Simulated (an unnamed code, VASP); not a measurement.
## Ta in two plane-wave programs

Wanted: the spread between two codes on one cell, functional and k mesh. The cell is taken from a series of runs on this material, whose earlier steps may have relaxed, scaled, displaced or heated it; both programs get it as it stands.

Calculated with the unnamed code; plane waves, with VASP 6.6.1 beside it; PBE.

## 1. Set-up

The cell holds 5 atoms: 5 Ta. Cell: a = 2.837 Å, b = 2.837 Å, c = 42.468 Å, α = 90.0°, β = 90.0°, γ = 70.7°. Vacuum lies along c.

## 2. VASP: zone-centre phonons, PBE

Second derivatives magnify differences that forces hide, and they need a tight electronic threshold.

Lines of VASP's logs that name or quote its potential files are left out.

File INCAR:

```
SYSTEM = Ta
PREC = Accurate
ENCUT = 500
EDIFF = 1E-08
NELM = 120
ISMEAR = 1
SIGMA = 0.2
LREAL = .FALSE.
ALGO = Normal
GGA = PE
NBANDS = 34
LASPH = .TRUE.
LORBIT = 11
LWAVE = .FALSE.
LCHARG = .FALSE.
ISIF = 2
IBRION = 8
GGA_COMPAT = .FALSE.
NELMDL = -8
KPAR = 2
```

File POSCAR:

```
Ta
1.0
    1.6422498640      2.3137652959      0.0000000000
   -1.6422498640      2.3137652959      0.0000000000
    0.0000000000      0.0000000000     42.4675810856
Ta
5
Direct
    0.0000000000      0.0000000000      0.1536162062
    0.5000000000      0.5000000000      0.2072277466
    0.0000000000      0.0000000000      0.2629512846
    0.5000000000      0.5000000000      0.3186748226
    0.0000000000      0.0000000000      0.3722863630
```

File KPOINTS:

```
Automatic mesh
0
Gamma
16 16 1
0 0 0
```

The projector-augmented-wave data sets are Ta_pv (PBE family, release 64).

Run with:

```
$ mpirun -np 2 vasp_std
```

Numbers of over 12 decimals in the logs are rounded to 6 here.

The log of the run:

```text
[banner, memory and clock lines left out]
running    2 mpi-ranks, on    1 nodes
 distrk:  each k-point on    1 cores,    2 groups
 distr:  one band on    1 cores,    1 groups

 POSCAR found type information on POSCAR Ta
 POSCAR found :  1 types and       5 ions
 LDA part: xc-table for (Slater+PW92), standard interpolation
 POSCAR, INCAR and KPOINTS ok, starting setup
 FFT: planning ... GRIDC
 FFT: planning ... GRID_SOFT
 FFT: planning ... GRID
 WAVECAR not read
 entering main loop
       N       E                     dE             d eps       ncg     rms          rms(c)
DAV:   1     0.420576952845E+03    0.42058E+03   -0.29981E+04  6556   0.129E+03
DAV:   2    -0.399434961874E+02   -0.46052E+03   -0.45405E+03  6000   0.341E+02
DAV:   3    -0.603464731706E+02   -0.20403E+02   -0.19856E+02  6290   0.637E+01
DAV:   4    -0.613114494029E+02   -0.96498E+00   -0.94961E+00  7336   0.108E+01
DAV:   5    -0.613332851441E+02   -0.21836E-01   -0.21715E-01  7016   0.155E+00
DAV:   6    -0.613341539037E+02   -0.86876E-03   -0.86739E-03  7360   0.268E-01
DAV:   7    -0.613341930650E+02   -0.39161E-04   -0.39130E-04  7086   0.480E-02
DAV:   8    -0.613341954574E+02   -0.23923E-05   -0.23913E-05  7384   0.934E-03    0.300E+01
DAV:   9    -0.742064920385E+02   -0.12872E+02   -0.16930E+02  7148   0.557E+01    0.193E+01
DAV:  10    -0.869268251803E+02   -0.12720E+02   -0.58040E+02  7754   0.569E+01    0.221E+01
DAV:  11    -0.609254380895E+02    0.26001E+02   -0.14346E+02  6648   0.331E+01    0.108E+01
DAV:  12    -0.571655414151E+02    0.37599E+01   -0.23209E+01  7108   0.146E+01    0.466E+00
DAV:  13    -0.569966804662E+02    0.16886E+00   -0.18931E+00  6924   0.513E+00    0.311E+00
DAV:  14    -0.569461256701E+02    0.50555E-01   -0.11894E-01  6778   0.187E+00    0.249E+00
[...]
DAV:  30    -0.567871152888E+02   -0.36131E-05   -0.11309E-07  4828   0.171E-03    0.315E-04
DAV:  31    -0.567871167339E+02   -0.14450E-05   -0.20199E-08  3836   0.629E-04    0.153E-04
DAV:  32    -0.567871174037E+02   -0.66986E-06   -0.86927E-09  3580   0.310E-04    0.165E-04
DAV:  33    -0.567871176877E+02   -0.28397E-06   -0.43111E-09  3358   0.228E-04    0.483E-05
DAV:  34    -0.567871177741E+02   -0.86377E-07   -0.82011E-10  3184   0.876E-05    0.228E-05
DAV:  35    -0.567871178409E+02   -0.66890E-07   -0.65813E-10  3154   0.663E-05    0.278E-05
DAV:  36    -0.567871178532E+02   -0.12281E-07    0.20665E-11  2810   0.512E-05    0.129E-05
DAV:  37    -0.567871178589E+02   -0.56334E-08    0.89666E-11  2784   0.279E-05
   1 F= -.56787118E+02 E0= -.56785748E+02  d E =-.410981E-02
 Linear response reoptimize wavefunctions to high precision
DAV:   1    -0.567871178636E+02   -0.47557E-08    0.11521E-10  2808   0.176E-05
DAV:   2    -0.567871178636E+02   -0.29104E-10    0.13221E-10  2778   0.103E-05
 Linear response DOF=           9
 Linear response progress:
  Degree of freedom:   1/  9
       N       E                     dE             d eps       ncg     rms          rms(c)
RMM:   1    -0.127721285072E+00   -0.12772E+00    0.13286E+01  5010   0.201E+01
RMM:   2    -0.159459154407E+00   -0.31738E-01   -0.42550E-02  7445   0.121E+00    0.124E-01
RMM:   3    -0.158755341265E+00    0.70381E-03   -0.65882E-03  8046   0.318E-01    0.639E-02
RMM:   4    -0.158591692236E+00    0.16365E-03   -0.11256E-03  9659   0.130E-01    0.997E-02
RMM:   5    -0.158116167232E+00    0.47553E-03   -0.29143E-04  9510   0.505E-02    0.419E-02
RMM:   6    -0.157876098033E+00    0.24007E-03   -0.55094E-05  8899   0.247E-02    0.197E-02
RMM:   7    -0.157844645621E+00    0.31452E-04   -0.11882E-04  9377   0.269E-02    0.292E-02
[...]
RMM:  18    -0.155764034734E+00    0.77820E-08   -0.24853E-07 11360   0.311E-04    0.392E-06
RMM:  19    -0.155764027749E+00    0.69854E-08   -0.19563E-07 11012   0.290E-04    0.270E-06
RMM:  20    -0.155764018764E+00    0.89852E-08   -0.18148E-07 11070   0.276E-04    0.141E-06
RMM:  21    -0.155764028485E+00   -0.97217E-08   -0.15510E-07 10298   0.264E-04    0.296E-06
RMM:  22    -0.155764023889E+00    0.45965E-08   -0.12542E-07  9892   0.255E-04    0.282E-06
RMM:  23    -0.155764025473E+00   -0.15838E-08   -0.12435E-07  8950   0.249E-04    0.418E-06
RMM:  24    -0.155764022835E+00    0.26377E-08   -0.12518E-07  9203   0.244E-04    0.389E-06
RMM:  25    -0.155764022051E+00    0.78396E-09   -0.11413E-07 10743   0.241E-04    0.336E-06
RMM:  26    -0.155764016695E+00    0.53561E-08   -0.82445E-08 11091   0.239E-04    0.223E-06
 first order change of Fermi-energy   0.24767E-02
 force on displaced ion       2 direction 2 :   0.000  -3.342   0.016
 Linear response progress:
  Degree of freedom:   6/  9
       N       E                     dE             d eps       ncg     rms          rms(c)
RMM:   1    -0.241249963814E+00   -0.24125E+00    0.12834E+01  5037   0.199E+01
RMM:   2    -0.278497073088E+00   -0.37247E-01   -0.45299E-02  7619   0.129E+00    0.238E-01
RMM:   3    -0.291349971596E+00   -0.12853E-01   -0.11125E-02  8815   0.336E-01    0.491E-01
RMM:   4    -0.287008817302E+00    0.43412E-02   -0.12072E-02  9492   0.264E-01    0.427E-01
RMM:   5    -0.279108898887E+00    0.78999E-02   -0.67169E-03  9466   0.194E-01    0.204E-01
RMM:   6    -0.277697378584E+00    0.14115E-02   -0.25413E-03  9008   0.139E-01    0.810E-02
[...]
RMM:  17    -0.277186961276E+00    0.16158E-06   -0.67527E-07  9673   0.482E-04    0.267E-05
RMM:  18    -0.277187022532E+00   -0.61255E-07   -0.51449E-07 10426   0.400E-04    0.181E-05
RMM:  19    -0.277187096680E+00   -0.74149E-07   -0.46645E-07 10156   0.370E-04    0.817E-06
RMM:  20    -0.277187094331E+00    0.23492E-08   -0.48626E-08 10466   0.326E-04    0.511E-06
 first order change of Fermi-energy  -0.39951E+00
 force on displaced ion       2 direction 3 :   0.000  -0.000  -8.887
 Linear response progress:
  Degree of freedom:   7/  9
       N       E                     dE             d eps       ncg     rms          rms(c)
RMM:   1    -0.133738424178E+00   -0.13374E+00    0.12455E+01  5426   0.178E+01
RMM:   2    -0.163060644124E+00   -0.29322E-01   -0.40158E-02  7526   0.107E+00    0.112E-01
RMM:   3    -0.162430173286E+00    0.63047E-03   -0.73049E-03  8381   0.297E-01    0.583E-02
RMM:   4    -0.161816320489E+00    0.61385E-03   -0.10184E-03  9229   0.104E-01    0.301E-02
RMM:   5    -0.161578679866E+00    0.23764E-03   -0.15210E-04  9689   0.363E-02    0.295E-02
RMM:   6    -0.161504918728E+00    0.73761E-04   -0.10923E-04  9106   0.263E-02    0.132E-02
RMM:   7    -0.161451457180E+00    0.53462E-04   -0.14608E-05  8621   0.108E-02    0.214E-03
RMM:   8    -0.161453908837E+00   -0.24517E-05   -0.31302E-06  9737   0.480E-03    0.155E-03
RMM:   9    -0.161456746578E+00   -0.28377E-05   -0.27510E-06  9186   0.298E-03    0.663E-04
RMM:  10    -0.161457754120E+00   -0.10075E-05   -0.17610E-06  9611   0.162E-03    0.197E-04
RMM:  11    -0.161458118187E+00   -0.36407E-06   -0.74534E-07  9843   0.977E-04    0.839E-05
RMM:  12    -0.161458590210E+00   -0.47202E-06   -0.71134E-07 10302   0.696E-04    0.374E-05
RMM:  13    -0.161458659359E+00   -0.69148E-07   -0.30610E-07 10232   0.515E-04    0.264E-05
RMM:  14    -0.161458836749E+00   -0.17739E-06   -0.28877E-07  9744   0.425E-04    0.994E-06
RMM:  15    -0.161458781108E+00    0.55641E-07   -0.15910E-07  9750   0.345E-04    0.149E-05
RMM:  16    -0.161458776000E+00    0.51080E-08   -0.20911E-07 10772   0.289E-04    0.244E-05
RMM:  17    -0.161458779538E+00   -0.35381E-08   -0.99249E-08 10271   0.248E-04    0.281E-05
 first order change of Fermi-energy   0.16236E-02
 force on displaced ion       3 direction 1 :  -5.968   0.000   0.000
 Linear response progress:
  Degree of freedom:   8/  9
       N       E                     dE             d eps       ncg     rms          rms(c)
RMM:   1    -0.127848001542E+00   -0.12785E+00    0.12499E+01  5331   0.175E+01
RMM:   2    -0.155614666314E+00   -0.27767E-01   -0.37576E-02  7735   0.104E+00    0.118E-01
RMM:   3    -0.154925338278E+00    0.68933E-03   -0.53004E-03  8466   0.276E-01    0.611E-02
RMM:   4    -0.154134530656E+00    0.79081E-03   -0.82723E-04  8924   0.103E-01    0.296E-02
RMM:   5    -0.153807682126E+00    0.32685E-03   -0.10846E-04  9635   0.312E-02    0.151E-02
RMM:   6    -0.153775701915E+00    0.31980E-04   -0.83173E-05  9300   0.227E-02    0.198E-02
RMM:   7    -0.153722158075E+00    0.53544E-04   -0.30227E-05  8987   0.135E-02    0.354E-03
RMM:   8    -0.153720614666E+00    0.15434E-05   -0.81515E-06  9200   0.583E-03    0.812E-04
RMM:   9    -0.153722420706E+00   -0.18060E-05   -0.33782E-06 10586   0.280E-03    0.463E-04
RMM:  10    -0.153723077900E+00   -0.65719E-06   -0.12721E-06  9348   0.142E-03    0.183E-04
RMM:  11    -0.153723528240E+00   -0.45034E-06   -0.14629E-06  9954   0.990E-04    0.602E-05
RMM:  12    -0.153723484435E+00    0.43805E-07   -0.41101E-07 10479   0.679E-04    0.249E-05
RMM:  13    -0.153723562978E+00   -0.78543E-07   -0.33032E-07 10312   0.517E-04    0.173E-05
RMM:  14    -0.153723539841E+00    0.23137E-07   -0.30341E-07 10123   0.422E-04    0.916E-06
RMM:  15    -0.153723513307E+00    0.26534E-07   -0.19079E-07 10656   0.351E-04    0.554E-06
RMM:  16    -0.153723476840E+00    0.36466E-07   -0.14948E-07 10316   0.302E-04    0.237E-06
RMM:  17    -0.153723482181E+00   -0.53410E-08   -0.88424E-08 10895   0.266E-04    0.363E-06
 first order change of Fermi-energy  -0.68481E-03
 force on displaced ion       3 direction 2 :   0.000  -2.575   0.000
 Linear response progress:
  Degree of freedom:   9/  9
       N       E                     dE             d eps       ncg     rms          rms(c)
RMM:   1    -0.245056522143E+00   -0.24506E+00    0.12642E+01  5660   0.181E+01
RMM:   2    -0.280053838315E+00   -0.34997E-01   -0.43800E-02  7542   0.115E+00    0.226E-01
RMM:   3    -0.305547558189E+00   -0.25494E-01   -0.13862E-02  8890   0.331E-01    0.683E-01
RMM:   4    -0.282852958335E+00    0.22695E-01   -0.12106E-02  9210   0.258E-01    0.287E-01
RMM:   5    -0.279457887382E+00    0.33951E-02   -0.46623E-03  9156   0.183E-01    0.124E-01
RMM:   6    -0.278659006878E+00    0.79888E-03   -0.96863E-04  8360   0.102E-01    0.222E-02
RMM:   7    -0.278536867000E+00    0.12214E-03   -0.63350E-05  8827   0.351E-02    0.105E-02
RMM:   8    -0.278488790806E+00    0.48076E-04   -0.24708E-05  9658   0.135E-02    0.543E-03
RMM:   9    -0.278490117903E+00   -0.13271E-05   -0.15901E-05  9420   0.895E-03    0.782E-03
RMM:  10    -0.278488651742E+00    0.14662E-05   -0.94815E-06  8995   0.563E-03    0.777E-04
RMM:  11    -0.278489395495E+00   -0.74375E-06   -0.41737E-06 10333   0.254E-03    0.446E-04
RMM:  12    -0.278489536856E+00   -0.14136E-06   -0.30129E-06  9003   0.117E-03    0.226E-04
RMM:  13    -0.278489520224E+00    0.16632E-07   -0.16585E-06  9797   0.795E-04    0.160E-04
RMM:  14    -0.278489674863E+00   -0.15464E-06   -0.15715E-06  9359   0.598E-04    0.648E-05
[...]
RMM:  24    -0.278489992906E+00   -0.27187E-08   -0.43017E-07 10942   0.176E-04    0.105E-06
RMM:  25    -0.278489992100E+00    0.80573E-09   -0.37971E-07  9645   0.170E-04    0.147E-06
RMM:  26    -0.278489990428E+00    0.16718E-08   -0.40025E-07  8230   0.166E-04    0.235E-06
RMM:  27    -0.278489989956E+00    0.47218E-09   -0.30847E-07  8600   0.164E-04    0.271E-06
RMM:  28    -0.278489990794E+00   -0.83739E-09   -0.35068E-07  9643   0.162E-04    0.268E-06
RMM:  29    -0.278490003133E+00   -0.12339E-07   -0.34863E-07 10773   0.161E-04    0.166E-06
RMM:  30    -0.278489993855E+00    0.92775E-08   -0.25606E-07  9355   0.158E-04    0.177E-06
RMM:  32    -0.278489992195E+00    0.81991E-08   -0.23372E-07  7872   0.156E-04    0.188E-06
 first order change of Fermi-energy   0.36254E-03
 force on displaced ion       3 direction 3 :   0.000  -0.000  -8.945
 Linear response finished
```

Hardware: 2 MPI ranks of Intel Xeon 6975P-C (Granite Rapids), shared host.

[end of part 1 of 3]

[Lines on the potential files, build, host, timing and source positions are cut from VASP's logs without a mark.]

[Logs are printed without paths, hosts, clocks, repeated set-up lines and the standing remarks that a program may print on its own settings, such as how far it seeks lower states.]

[Hosts, paths, dates, database ids (printed as entryN), source tags and the programs' standing remarks are cut or masked in the printed files.]

[VASP runs that did not converge can be left out without a line of their own.]
